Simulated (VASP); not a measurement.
VASP runs on CsCl (CsCl type) share one base input (PBE GGA, plane waves, VASP's PBE PAW potentials (set 64)) and change the settings named in each case.

**POSCAR**
```
CsCl
1
    4.1204150000     0.0000000000     0.0000000000
    0.0000000000     4.0462790000     0.0000000000
    0.0000000000     0.0000000000     4.1635170000
Cs Cl
1 1
Direct
  0.0000000000   0.0000000000   0.0000000000
  0.5232910000   0.5000000000   0.5000000000
```

**INCAR**
```
ALGO=Normal
EDIFF=1E-6
ENCUT=400
GGA=PE
ISIF=2
ISMEAR=0
LASPH=.TRUE.
LCHARG=.FALSE.
LMAXMIX=4
LREAL=.FALSE.
LWAVE=.FALSE.
NELM=100
PREC=Accurate
SIGMA=0.05
SYSTEM=CsCl
```

**KPOINTS**
```
kpoints
0
G
  6 6 6
```

POTCAR, in this order: Cs_sv Cl (PBE.64 set). Program: vasp_std.

```tsv
change	E(σ→0) (eV/atom)	pressure (GPa)	largest force (eV/Å)	gap on the mesh (eV)
base run	-3.2576	1.26	0.088	5.23
GGA removed, LMIXTAU = .TRUE., METAGGA = TPSS	-9.9991	1.01	0.086	5.51
IVDW = 13	-3.4082	0.61	0.089	5.23
GGA = PS	-3.4190	-0.43	0.071	5.02
IVDW = 11	-3.4954	1.23	0.091	5.23
GGA = AM	-3.2194	___	___	___
GGA removed, LMIXTAU = .TRUE., METAGGA = SCAN	-25.0701	___	___	___
```

What belongs in the gaps?

- GGA = AM, pressure (GPa): 0.63
- GGA = AM, largest force (eV/Å): 0.074
- GGA = AM, gap on the mesh (eV): 5.19
- GGA removed, LMIXTAU = .TRUE., METAGGA = SCAN, pressure (GPa): 0.20
- GGA removed, LMIXTAU = .TRUE., METAGGA = SCAN, largest force (eV/Å): 0.106
- GGA removed, LMIXTAU = .TRUE., METAGGA = SCAN, gap on the mesh (eV): 5.81

Energies of different potentials or functionals have different zeros. Unless said otherwise, spin-orbit coupling is left out, though it shifts the bands of the heavy elements here.

Left out are runs that ran out of time, are held back, or changed the cell or the kind of run, fixed moments of cells without a moment, rows past the twelfth, gaps on odd meshes, pressures of charged cells and columns that move by less than the noise.

The compound is CsCl in the CsCl type structure. The cell was not relaxed at this level, it is distorted from the ideal structure.
